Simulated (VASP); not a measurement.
All values below come from PBEsol GGA, VASP's PBE PAW potentials (set 64) (plane waves; VASP).

Input for VASP

**POSCAR**
```
Sr
1.0
  0.0000000000   2.9547327825   2.9547327825
  2.9547327825   0.0000000000   2.9547327825
  2.9547327825   2.9547327825   0.0000000000
Sr
1
Direct
  0.0000000000   0.0000000000   0.0000000000
```

KPOINTS:
```
kpoints
0
G
8 8 8
0 0 0
```

### INCAR
```
ALGO = Normal
EDIFF = 1E-6
EDIFFG = -0.02
ENCUT = 500
GGA = PS
IBRION = 2
ISIF = 3
ISMEAR = 0
LASPH = .TRUE.
LCHARG = .FALSE.
LMAXMIX = 4
LREAL = .FALSE.
LWAVE = .FALSE.
NELM = 100
NSW = 40
PREC = Accurate
PSTRESS = 50
SIGMA = 0.05
SYSTEM = Sr
```

POTCAR, in this order: Sr_sv (PBE.64 set). Program: vasp_std.

Output

**OSZICAR**
```
       N       E                     dE             d eps       ncg     rms          rms(c)
DAV:   1     0.360169432041E+02    0.36017E+02   -0.49357E+03   522   0.933E+02
DAV:   2    -0.415981888905E+00   -0.36433E+02   -0.36126E+02   565   0.167E+02
DAV:   3    -0.180362400262E+01   -0.13876E+01   -0.13767E+01   766   0.269E+01
DAV:   4    -0.185123122511E+01   -0.47607E-01   -0.47545E-01   765   0.453E+00
DAV:   5    -0.185204583084E+01   -0.81461E-03   -0.81445E-03   778   0.434E-01    0.119E+01
DAV:   6    -0.184855582522E+01    0.34900E-02   -0.57263E-03   677   0.104E+00    0.677E+00
DAV:   7    -0.184634942029E+01    0.22064E-02   -0.10978E-02   743   0.136E+00    0.248E-01
DAV:   8    -0.184633915187E+01    0.10268E-04   -0.10515E-03   703   0.205E-01    0.875E-02
DAV:   9    -0.184635835439E+01   -0.19203E-04   -0.41030E-05   743   0.516E-02    0.400E-02
DAV:  10    -0.184636339281E+01   -0.50384E-05   -0.56982E-06   690   0.231E-02    0.102E-02
DAV:  11    -0.184636298490E+01    0.40791E-06   -0.23336E-07   323   0.448E-03
   1 F= -.23629561E+00 E0= -.23575541E+00  d E =-.236296E+00
       N       E                     dE             d eps       ncg     rms          rms(c)
DAV:   1    -0.609494147127E+01   -0.42486E+01   -0.10855E+02   584   0.875E+01    0.265E+01
DAV:   2    -0.234937458880E+01    0.37456E+01   -0.60417E+00   559   0.229E+01    0.683E+00
DAV:   3    -0.158897754041E+01    0.76040E+00   -0.30290E+00   857   0.111E+01    0.542E+00
DAV:   4    -0.162917837241E+01   -0.40201E-01   -0.41630E-01   827   0.416E+00    0.273E+00
DAV:   5    -0.171300533072E+01   -0.83827E-01   -0.34687E-01   792   0.333E+00    0.119E+00
DAV:   6    -0.171121712752E+01    0.17882E-02   -0.18082E-03   694   0.367E-01    0.951E-01
DAV:   7    -0.170874382268E+01    0.24733E-02   -0.87638E-03   769   0.613E-01    0.111E-01
DAV:   8    -0.170878826656E+01   -0.44444E-04   -0.12728E-04   564   0.129E-01    0.545E-02
DAV:   9    -0.170875860993E+01    0.29657E-04   -0.53127E-05   602   0.799E-02    0.307E-02
DAV:  10    -0.170877035856E+01   -0.11749E-04   -0.12782E-05   805   0.368E-02    0.142E-03
DAV:  11    -0.170877016134E+01    0.19722E-06   -0.16620E-07   283   0.466E-03
   2 F= -.44351250E+00 E0= -.44347584E+00  d E =-.207217E+00
       N       E                     dE             d eps       ncg     rms          rms(c)
DAV:   1    -0.170363577837E+01    0.51346E-02   -0.13705E-01   694   0.305E+00    0.609E-01
DAV:   2    -0.169886333158E+01    0.47724E-02   -0.98604E-03   711   0.912E-01    0.198E-01
DAV:   3    -0.169769371306E+01    0.11696E-02   -0.59714E-03   775   0.504E-01    0.200E-01
DAV:   4    -0.169790804673E+01   -0.21433E-03   -0.13507E-04   793   0.980E-02    0.832E-02
DAV:   5    -0.169800944556E+01   -0.10140E-03   -0.39393E-04   755   0.124E-01    0.148E-02
DAV:   6    -0.169801057768E+01   -0.11321E-05   -0.27926E-06   514   0.220E-02    0.485E-03
DAV:   7    -0.169801085554E+01   -0.27787E-06   -0.13169E-07   305   0.382E-03
   3 F= -.44383203E+00 E0= -.44378455E+00  d E =-.207536E+00
```

File OUTCAR:
```
------------------------ aborting loop because EDIFF is reached ----------------------------------------
  FORCE on cell =-STRESS in cart. coord.  units (eV):
  Direction    XX          YY          ZZ          XY          YZ          ZX
  --------------------------------------------------------------------------------------
  Total        1.2484783      1.2484783      1.2484783     -0.0000000     -0.0000000      0.0000000
  in kB       49.7727386     49.7727386     49.7727386     -0.0000000     -0.0000000      0.0000000
  external PRESSURE =      -0.2272614 kB  Pullay stress =      50.0000000 kB
  volume of cell :       40.19
      direct lattice vectors                 reciprocal lattice vectors
     0.000000000  2.718671175  2.718671175    -0.183913378  0.183913378  0.183913378
     2.718671175 -0.000000000  2.718671175     0.183913378 -0.183913378  0.183913378
     2.718671175  2.718671175 -0.000000000     0.183913378  0.183913378 -0.183913378
 POSITION                                       TOTAL-FORCE (eV/Angst)
 -----------------------------------------------------------------------------------
      0.00000      0.00000      0.00000         0.000000      0.000000      0.000000
 -----------------------------------------------------------------------------------
    total drift:                               -0.000000     -0.000000     -0.000000
  FREE ENERGIE OF THE ION-ELECTRON SYSTEM (eV)
  ---------------------------------------------------
  free  energy   TOTEN  =        -1.6980108555 eV

  energy  without entropy=       -1.6979159030  energy(sigma->0) =       -1.69796338
  enthalpy is  TOTEN    =        -0.4438320266 eV   P V=        1.2541788289

 reached required accuracy - stopping structural energy minimisation
```
(Selected blocks of OUTCAR.)

### CONTCAR
```
Sr
   1.00000000000000
     0.0000000000000000    2.7186711752015547    2.7186711752015547
     2.7186711752015547   -0.0000000000000000    2.7186711752015547
     2.7186711752015547    2.7186711752015547   -0.0000000000000000
  Sr
     1
Direct
     0.0000000000000000    0.0000000000000000    0.0000000000000000
```

Energy and stress use the plane-wave basis of the starting cell.

The compound is Sr in the fcc structure. This run relaxes it under an external pressure of 5 GPa. Symmetry was kept, so distortions that lower it aren't found.
